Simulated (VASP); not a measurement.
Computed with LDA (Ceperley-Alder, Perdew-Zunger), VASP's LDA PAW potentials (set 64) (plane waves; VASP).

VASP ran on this input.

File POSCAR:
```
CuI
1.0
  0.0000000000   2.8098561012   2.8098561012
  2.8098561012   0.0000000000   2.8098561012
  2.8098561012   2.8098561012   0.0000000000
Cu I
1 1
direct
  0.0000000000   0.0000000000   0.0000000000
  0.2500000000   0.2500000000   0.2500000000
```

**KPOINTS**
```
Regular mesh
0
Gamma
 8 8 8
```

INCAR:
```
ALGO  =  Normal   # blocked Davidson
ENCUT  =  500   # plane-wave cut-off (eV)
ISIF  =  3   # ions, shape and volume
NSW  =  40
PREC  =  Accurate
ISMEAR  =  0
EDIFF  =  1E-6   # SCF stop (eV)
PSTRESS  =  100
LASPH  =  .TRUE.   # aspherical one-centre terms
IBRION  =  2   # conjugate gradients
LCHARG  =  .FALSE.
EDIFFG  =  -0.02   # ionic stop
NELM  =  100
SIGMA  =  0.05   # width (eV)
LMAXMIX  =  4   # l cut-off of mixed one-centre charges
SYSTEM  =  CuI
LREAL  =  .FALSE.   # projection in real space or not
LWAVE  =  .FALSE.
```

POTCAR, in this order: Cu I (LDA.64 set). Program: vasp_std.

Unless said otherwise, spin-orbit coupling is left out, though it shifts the bands of the heavy elements here.

Question: Estimate the energy per atom (σ→0), volume per atom, band gap (on the k-mesh).

Answer: 
```json
{
 "energy per atom (σ→0)": "-3.415 eV/atom",
 "band gap (on the k-mesh)": "1.71 eV",
 "volume_per_atom": "22.21 Å³/atom"
}
```

**OSZICAR**
```
...
DAV:   2    -0.683405428426E+01    0.44361E-02   -0.81440E-02   804   0.103E+01    0.314E-01
DAV:   3    -0.683077642201E+01    0.32779E-02   -0.16906E-02   814   0.510E+00    0.120E-01
DAV:   4    -0.683051276167E+01    0.26366E-03   -0.88387E-04   824   0.248E-01    0.424E-02
DAV:   5    -0.683049314447E+01    0.19617E-04   -0.50439E-05  1035   0.241E-01    0.312E-02
DAV:   6    -0.683048648625E+01    0.66582E-05   -0.11074E-05  1141   0.389E-02    0.108E-02
DAV:   7    -0.683048543517E+01    0.10511E-05   -0.15977E-06   513   0.585E-02    0.160E-03
DAV:   8    -0.683048550259E+01   -0.67421E-07   -0.80112E-07   417   0.855E-03
   3 F= -.40577395E+01 E0= -.40577395E+01  d E =0.137031E-04
```

The compound is CuI in the zinc blende structure. This run relaxes it under an external pressure of 10 GPa. Symmetry was kept, so distortions that lower it aren't found.
